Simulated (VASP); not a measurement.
Level of theory: PBE GGA, VASP's PBE PAW potentials (set 64) (plane waves; VASP).

The input files of a VASP run:

File POSCAR:
```
BaTiO3
1
    4.0918410000     0.0000000000     0.0000000000
    0.0000000000     4.0918410000     0.0000000000
    0.0000000000     0.0000000000     4.0918410000
Ba Ti O
1 1 3
Direct
  0.5000000000   0.5000000000   0.5000000000
  0.0000000000   0.0000000000   0.0000000000
  0.5000000000   0.0000000000   0.0000000000
  0.0000000000   0.5000000000   0.0000000000
  0.0000000000   0.0000000000   0.5000000000
```

INCAR:
```
# general
SYSTEM  = BaTiO3
PREC    = Accurate
ENCUT   = 240
LREAL   = .False.
LASPH   = .True.

# electronic loop
EDIFF   = 1E-04
NELM    = 100
ALGO    = Normal
LMAXMIX = 4

# smearing
ISMEAR  = 0
SIGMA   = 0.01

# functional
GGA     = PE

# ions
ISIF    = 2

# output
LWAVE   = .False.
LCHARG  = .False.
```

KPOINTS:
```
Automatic mesh
0
Gamma
6 6 6
0 0 0
```

POTCAR, in this order: Ba_sv Ti_sv O (PBE.64 set). Program: vasp_std.

The cut-off of 240 eV is far too low for these potentials: the pressure is mostly Pulay error, not a real stress of the crystal, and would pull relaxed volumes low. The energy isn't converged either. Unless said otherwise, spin-orbit coupling is left out, though it shifts the bands of the heavy elements here.

Problem. Estimate the energy per atom (σ→0), pressure, band gap (on the k-mesh).

Solution. 
```json
{
 "energy per atom (σ→0)": "-8.196 eV/atom",
 "band gap (on the k-mesh)": "1.69 eV",
 "pressure": "-90.77 GPa"
}
```

OSZICAR:
```
...
DAV:   8    -0.412059969699E+02   -0.70097E-01   -0.26056E+00  1248   0.130E+01    0.410E+00
DAV:   9    -0.409817270104E+02    0.22427E+00   -0.10200E+00  1144   0.801E+00    0.798E-01
DAV:  10    -0.409926646627E+02   -0.10938E-01   -0.79216E-02  1232   0.154E+00    0.836E-01
DAV:  11    -0.409811419267E+02    0.11523E-01   -0.62604E-02  1256   0.191E+00    0.106E-01
DAV:  12    -0.409813650730E+02   -0.22315E-03   -0.32374E-03  1136   0.496E-01    0.885E-02
DAV:  13    -0.409812558461E+02    0.10923E-03   -0.45411E-04  1056   0.174E-01    0.167E-02
DAV:  14    -0.409812570785E+02   -0.12324E-05   -0.28682E-05   488   0.397E-02
   1 F= -.40981257E+02 E0= -.40981257E+02  d E =0.000000E+00
```

The structure is the cubic perovskite phase (Pm-3m) from a computed database's BaTiO3 entry. Symmetry holds its atoms at the ideal sites, so the forces vanish, though the ground state of BaTiO3 is a distorted, ferroelectric phase. The cell was scaled from the entry's and not relaxed, so its lattice constant is not an equilibrium value. The run is one of a series of settings (EDIFF = 1E-04, ENCUT = 240 against the base run), some of them coarse on purpose.
